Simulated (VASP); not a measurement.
All values below come from HSE06 screened hybrid, VASP's PBE PAW potentials (set 64) (plane waves; VASP 6.6.1).

Input for VASP

**KPOINTS**
```
Automatic mesh
0
Gamma
1 1 1
0 0 0
```

INCAR:
```
# general
SYSTEM  =AlC36Si35
PREC    =Normal
ENCUT   =400
LREAL   =Auto
LASPH   =T
ISYM    =0
NELECT  =289.0

# electronic loop
EDIFF   =1E-5
NELM    =50
NELMIN  =4
ALGO    =Normal

# smearing
ISMEAR  =0
SIGMA   =0.05

# functional
GGA     =PE
LHFCALC =T
AEXX    =0.25
HFSCREEN=0.2
PRECFOCK=Fast

# spin
ISPIN   =2
MAGMOM  =72*0.0139
NUPDOWN =1

# ions
ISIF    =0

# output
LWAVE   =F
LCHARG  =F
LORBIT  =10
```

POSCAR:
```
AlC36Si35
1.0
  4.6409808259  -8.0384148410   0.0000000000
  4.6409808259   8.0384148410   0.0000000000
  0.0000000000   0.0000000000  10.1276834097
Si C Al
35 36 1
Cart
  9.2729411421  -0.0032831724  10.1274316132
  4.6385106304   8.0299816773   5.0830171396
  1.5314152903  -0.8985626108   7.5975880854
  1.5562458549   0.8891146326   2.5263521558
  6.1819236350  -5.3587088789   0.0013952342
  1.5631895739   2.6860156089   5.0779457426
  3.0916963300   1.8093317354   7.5936302039
  3.0931780954   3.5717063374   2.5421003531
  7.7345298962  -2.6689551554  10.1266908400
  3.0930244306   5.3557496337   5.0696774107
  4.6313198637   4.4647717078   7.5952470957
  4.6338958303   6.2582281173   2.5370263047
  1.5560556243  -2.6897517774  10.1256330166
  6.1797272021   5.3715454002   5.0800112462
  3.0923159663  -3.5690642085   7.6236077275
  3.0942145535  -1.7715751602   2.5272058537
  3.0920759724   0.0027100768  10.1202116161
  4.6500686943  -0.8991259437   7.5971445992
  4.6287861104   0.8902732503   2.5265490805
  4.6449677129   2.6803840474   0.0008712978
  4.6227971878   2.6864343742   5.0774053851
  6.2113303240   1.7741757916   7.5961319605
  6.1876074632   3.5730481900   2.5425462659
  3.0933477729  -5.3399430547  10.1232173424
  7.7344892338   2.6780933412   5.0766431635
  4.6128067452  -6.2661311033   7.5973466272
  4.6418347427  -4.4655778644   2.5429352986
  4.6314373881  -2.6894406642  10.1261386311
  4.6477050200  -2.6674775412   5.0796743518
  6.1940198883  -3.5750566338   7.5964316012
  6.1942058979  -1.7793454867   2.5364797187
  6.1925741857  -0.0019220115  10.1269540919
  6.1848975425  -0.0077437973   5.0825800318
  7.7312079541  -0.8633637620   7.6001203840
  7.7335527906   0.8887359437   2.5435632605
  9.2762331416   0.0038931892   8.2400858548
  0.0016420728   0.0013834015   3.1715911357
  1.4684689336  -0.9350511855   5.7254270584
  1.5361786882   0.8977232090   0.6096107163
  6.1762739499  -5.3569199731   8.2332919445
  6.1845769023  -5.3614715149   3.1664321728
  3.0931097425   1.8733391955   5.7210464647
  3.0931848786   3.5750201611   0.6260725254
  7.7329110553  -2.6749244244   8.2228655177
  7.7341818166  -2.6751329674   3.1635208993
  4.6438062462   4.4666422855   5.6790726322
  4.6405532793   6.2508617332   0.6219831369
  6.1786319901   5.3557718664   8.2386228086
  1.5468630920  -2.6748977682   3.1639239811
  3.0936023650  -3.5691130636   5.6951731007
  3.0936718349  -1.7922362810   0.6096177449
  3.0908510459   0.0034606815   8.2216672507
  3.0928604411   0.0021379153   3.0759447862
  4.7141541663  -0.9351838178   5.7245032253
  4.6472747245   0.8989408737   0.6094738113
  4.6485022519   2.6829453187   8.2329725609
  4.6439124736   2.6777915252   3.1661886830
  6.1852661793   1.7890029693   5.6856653085
  6.1862785151   3.5707735252   0.6303459561
  7.7328329917   2.6796720432   8.2288580305
  3.0936795366  -5.3558901950   3.1717551515
  4.6408206782  -6.2504250986   5.6871319905
  4.6413470749  -4.4673638780   0.6307192807
  4.6467454392  -2.6829194672   8.2390151723
  4.6417569014  -2.6750362042   3.1637848773
  6.1832201477  -3.5726038224   5.6798858265
  6.1877888522  -1.7864331910   0.6214534723
  6.1864716681   0.0049434764   8.2394863020
  6.1824808836   0.0022717155   3.1708581952
  7.7319660824  -0.8873822095   5.6833084517
  7.7331069460   0.8989074636   0.6270439819
  3.0909877376   0.0006389117   5.0820075959
```

POTCAR, in this order: Si C Al (PBE.64 set). Program: vasp_gam. Read from the step before: WAVECAR.

Output

### OUTCAR
```
 ion  position               nearest neighbor table
   1  0.999  0.999  1.000-  36 1.89  47 1.89  39 1.89  71 1.89   9 3.08  32 3.08  34 3.08  26 3.09
                             3 3.09  12 3.10   5 3.10  17 3.10   4 3.10  35 3.10  13 3.11  24 3.11
   2  0.000  0.999  0.502-  38 1.85  70 1.88  62 1.90  37 1.91  14 3.07  34 3.08   3 3.08  26 3.08
                            10 3.09  72 3.09  33 3.09  25 3.10  12 3.10  35 3.11   6 3.12   4 3.13
   3  0.221  0.109  0.750-  38 1.87  36 1.89  48 1.90  52 1.91  14 3.08   2 3.08  34 3.08  11 3.09
                            26 3.09  15 3.09  72 3.09   1 3.09  13 3.10  17 3.10  18 3.12   7 3.13
   4  0.112  0.223  0.249-  53 1.86  41 1.90  37 1.90  39 1.92  19 3.07  16 3.07   8 3.09  17 3.09
                            12 3.09   5 3.10  27 3.10   1 3.10  35 3.10  72 3.11   6 3.12   2 3.13
   5  0.999  0.333  0.000-  39 1.88  63 1.89  40 1.90  43 1.90  28 3.09  24 3.09  17 3.09   4 3.10
                             7 3.10  30 3.10   1 3.10  27 3.10  20 3.10   9 3.11   8 3.11  26 3.11
   6  0.001  0.335  0.501-  42 1.85  66 1.88  62 1.90  41 1.91  21 3.06   7 3.07  10 3.08  30 3.08
                            72 3.09   8 3.09  29 3.10  27 3.11  25 3.11   2 3.12  26 3.12   4 3.12
   7  0.221  0.446  0.750-  42 1.87  40 1.90  56 1.90  52 1.91  30 3.07  11 3.07   6 3.07  21 3.07
                            72 3.10   5 3.10  20 3.10  17 3.11  22 3.12  26 3.12  18 3.12   3 3.13
   8  0.111  0.555  0.251-  41 1.90  57 1.90  45 1.90  43 1.92  19 3.09  21 3.09   6 3.09   4 3.09
                            27 3.09  10 3.09  23 3.09  12 3.10  31 3.10   5 3.11  20 3.11   9 3.11
   9  0.999  0.667  1.000-  47 1.89  67 1.89  43 1.90  44 1.90   1 3.08  32 3.08  11 3.10  30 3.10
                            31 3.10  12 3.10  28 3.10  13 3.10  20 3.10  34 3.11   5 3.11   8 3.11
  10  0.000  0.666  0.501-  46 1.89  66 1.89  70 1.90  45 1.91  21 3.08   6 3.08  29 3.09  14 3.09
                            11 3.09   2 3.09  30 3.09  33 3.09   8 3.09  12 3.10  31 3.10  34 3.12
  11  0.221  0.777  0.750-  44 1.89  56 1.89  48 1.90  46 1.92   7 3.07  30 3.08  21 3.08   3 3.09
                            10 3.09  14 3.09   9 3.10  20 3.10  15 3.10  13 3.10  34 3.12  22 3.12
  12  0.110  0.889  0.251-  45 1.89  37 1.89  49 1.90  47 1.92  31 3.08  35 3.08   4 3.09   8 3.10
                             1 3.10  10 3.10   9 3.10  16 3.10   2 3.10  23 3.10  14 3.11  13 3.12
  13  0.335  0.000  1.000-  51 1.88  59 1.89  48 1.89  47 1.90  24 3.06  15 3.06  28 3.08  20 3.09
                             3 3.10  16 3.10  17 3.10  23 3.10   9 3.10  11 3.10   1 3.11  12 3.12
  14  0.332  1.000  0.502-  38 1.85  46 1.88  50 1.90  49 1.92   2 3.07   3 3.08  72 3.09  10 3.09
                            11 3.09  21 3.10  12 3.11  29 3.11  25 3.11  23 3.11  15 3.11  16 3.12
  15  0.555  0.111  0.753-  60 1.89  64 1.89  48 1.89  50 1.93  24 3.06  13 3.06  28 3.07  18 3.09
                             3 3.09  22 3.10  26 3.10  30 3.10  11 3.10  25 3.11  14 3.11  29 3.12
  16  0.444  0.223  0.250-  53 1.86  49 1.90  65 1.90  51 1.92  19 3.07   4 3.07  17 3.09  28 3.10
                            13 3.10  31 3.10  12 3.10  23 3.11  27 3.11  72 3.11  29 3.12  14 3.12
  17  0.333  0.333  0.999-  55 1.90  51 1.90  39 1.90  52 1.90   4 3.09  19 3.09   5 3.09  16 3.09
                            20 3.10  18 3.10  13 3.10   3 3.10  32 3.10   1 3.10  28 3.10   7 3.11
  18  0.557  0.445  0.750-  54 1.87  68 1.89  64 1.90  52 1.91  29 3.08  33 3.08  34 3.08  30 3.09
                            15 3.09  72 3.09  22 3.10  32 3.10  28 3.10  17 3.10   3 3.12   7 3.12
  19  0.443  0.554  0.249-  53 1.86  57 1.90  69 1.90  55 1.92  16 3.07   4 3.07   8 3.09  17 3.09
                            31 3.09  20 3.10  23 3.10  32 3.10  35 3.10  72 3.11  21 3.12  33 3.12
  20  0.334  0.667  0.000-  55 1.88  59 1.89  56 1.90  43 1.90  13 3.09  24 3.09  17 3.10  19 3.10
...
```

**OSZICAR**
```
       N       E                     dE             d eps       ncg     rms          rms(c)
DAV:   1    -0.598145163091E+03   -0.59815E+03   -0.11400E+01   735   0.781E+00    0.168E+01
DAV:   2    -0.598225876063E+03   -0.80713E-01   -0.33107E-01   825   0.122E+00    0.130E+01
DAV:   3    -0.598208280739E+03    0.17595E-01   -0.18560E-02   879   0.301E-01    0.797E+00
DAV:   4    -0.598201629236E+03    0.66515E-02   -0.64172E-03   843   0.184E-01    0.464E+00
DAV:   5    -0.598199535282E+03    0.20940E-02   -0.18343E-03   843   0.101E-01    0.266E+00
DAV:   6    -0.598198809406E+03    0.72588E-03   -0.35927E-04   831   0.472E-02    0.153E+00
DAV:   7    -0.598198568270E+03    0.24114E-03   -0.12270E-04   828   0.244E-02    0.885E-01
DAV:   8    -0.598198495855E+03    0.72415E-04   -0.52211E-05   603   0.139E-02    0.514E-01
DAV:   9    -0.598198476679E+03    0.19176E-04   -0.26965E-05   513   0.977E-03    0.295E-01
DAV:  10    -0.598198472881E+03    0.37983E-05   -0.11497E-05   468   0.616E-03
   1 F= -.59819847E+03 E0= -.59819847E+03  d E =-.701004E-12  mag=     1.0000
```

**OUTCAR**
```
------------------------ aborting loop because EDIFF is reached ----------------------------------------
  volume of cell :      755.65
      direct lattice vectors                 reciprocal lattice vectors
     4.640980826 -8.038414841  0.000000000     0.107735847 -0.062201318  0.000000000
     4.640980826  8.038414841  0.000000000     0.107735847  0.062201318  0.000000000
     0.000000000  0.000000000 10.127683410     0.000000000  0.000000000  0.098739263
  FREE ENERGIE OF THE ION-ELECTRON SYSTEM (eV)
  ---------------------------------------------------
  free  energy   TOTEN  =      -598.1984728805 eV

  energy  without entropy=     -598.1984728805  energy(sigma->0) =     -598.19847288

  exchange ACFDT corr.  =         0.00000000  see jH, gK, PRB 81, 115126

 total charge

# of ion       s       p       d       tot
------------------------------------------
    1        0.706   0.991   0.000   1.698
    2        0.709   0.994   0.000   1.704
    3        0.709   0.987   0.000   1.696
    4        0.708   0.988   0.000   1.696
    5        0.709   0.990   0.000   1.699
    6        0.716   0.994   0.000   1.709
    7        0.708   0.987   0.000   1.695
    8        0.712   0.980   0.000   1.692
    9        0.708   0.985   0.000   1.693
   10        0.708   0.986   0.000   1.694
   11        0.709   0.985   0.000   1.694
   12        0.709   0.985   0.000   1.694
   13        0.714   0.988   0.000   1.703
   14        0.709   0.993   0.000   1.703
   15        0.708   0.980   0.000   1.688
   16        0.709   0.987   0.000   1.696
   17        0.707   0.981   0.000   1.688
   18        0.709   0.987   0.000   1.696
   19        0.708   0.988   0.000   1.696
   20        0.709   0.990   0.000   1.700
   21        0.716   0.994   0.000   1.709
   22        0.705   0.985   0.000   1.690
   23        0.709   0.986   0.000   1.695
   24        0.703   0.988   0.000   1.691
   25        0.709   0.986   0.000   1.695
   26        0.705   0.985   0.000   1.690
   27        0.709   0.986   0.000   1.695
   28        0.715   0.988   0.000   1.703
   29        0.709   0.993   0.000   1.703
   30        0.709   0.985   0.000   1.694
   31        0.709   0.985   0.000   1.694
   32        0.706   0.991   0.000   1.697
   33        0.709   0.994   0.000   1.704
   34        0.709   0.981   0.000   1.690
   35        0.710   0.983   0.000   1.693
   36        0.830   1.737   0.000   2.566
   37        0.827   1.725   0.000   2.552
   38        0.834   1.754   0.000   2.588
   39        0.829   1.729   0.000   2.558
   40        0.832   1.722   0.000   2.553
   41        0.826   1.726   0.000   2.552
   42        0.834   1.756   0.000   2.591
   43        0.834   1.717   0.000   2.550
   44        0.827   1.722   0.000   2.550
   45        0.827   1.731   0.000   2.558
   46        0.831   1.736   0.000   2.566
   47        0.828   1.723   0.000   2.552
   48        0.829   1.730   0.000   2.559
   49        0.826   1.721   0.000   2.548
   50        0.832   1.715   0.000   2.547
   51        0.829   1.732   0.000   2.561
   52        0.825   1.719   0.000   2.544
   53        0.830   1.751   0.000   2.582
   54        0.834   1.754   0.000   2.588
   55        0.829   1.729   0.000   2.558
   56        0.832   1.722   0.000   2.553
   57        0.826   1.726   0.000   2.552
   58        0.829   1.723   0.000   2.552
   59        0.828   1.731   0.000   2.559
   60        0.831   1.733   0.000   2.564
   61        0.827   1.728   0.000   2.555
   62        0.829   1.723   0.000   2.552
   63        0.828   1.731   0.000   2.559
   64        0.829   1.730   0.000   2.559
   65        0.826   1.722   0.000   2.548
   66        0.831   1.735   0.000   2.566
   67        0.828   1.723   0.000   2.552
   68        0.829   1.736   0.000   2.566
   69        0.827   1.725   0.000   2.552
   70        0.833   1.732   0.000   2.565
   71        0.835   1.718   0.000   2.553
   72        0.443   0.492   0.000   0.934
--------------------------------------------------
tot         55.122  97.317   0.000 152.439

 magnetization (x)

# of ion       s       p       d       tot
------------------------------------------
    1        0.002   0.006   0.000   0.008
    2        0.002   0.001   0.000   0.003
    3        0.001   0.003   0.000   0.004
    4        0.000   0.001   0.000   0.001
    5        0.004   0.004   0.000   0.008
    6        0.010   0.004   0.000   0.014
    7       -0.000   0.001   0.000   0.001
    8        0.003  -0.000   0.000   0.003
    9        0.003   0.004   0.000   0.007
   10        0.003   0.004   0.000   0.007
   11        0.000   0.005   0.000   0.005
   12        0.000   0.002   0.000   0.002
   13        0.011   0.007   0.000   0.018
...
```
(Selected blocks of OUTCAR.)

The cell is charged, with a uniform compensating background. The supercell is sampled at Γ alone, which is coarse: total energies, pressure and levels can be off, energies of defects by several tenths of an eV.

The cell is a supercell with a defect, built from SiC (4h): Al_Si, charge -2. Aluminium on a silicon site is a single acceptor and binds only one extra electron. The second, unpaired one sits in the conduction band, spread over the cell, so this is no bound charge state of the defect. The cell's shape comes from a PBE relaxation.
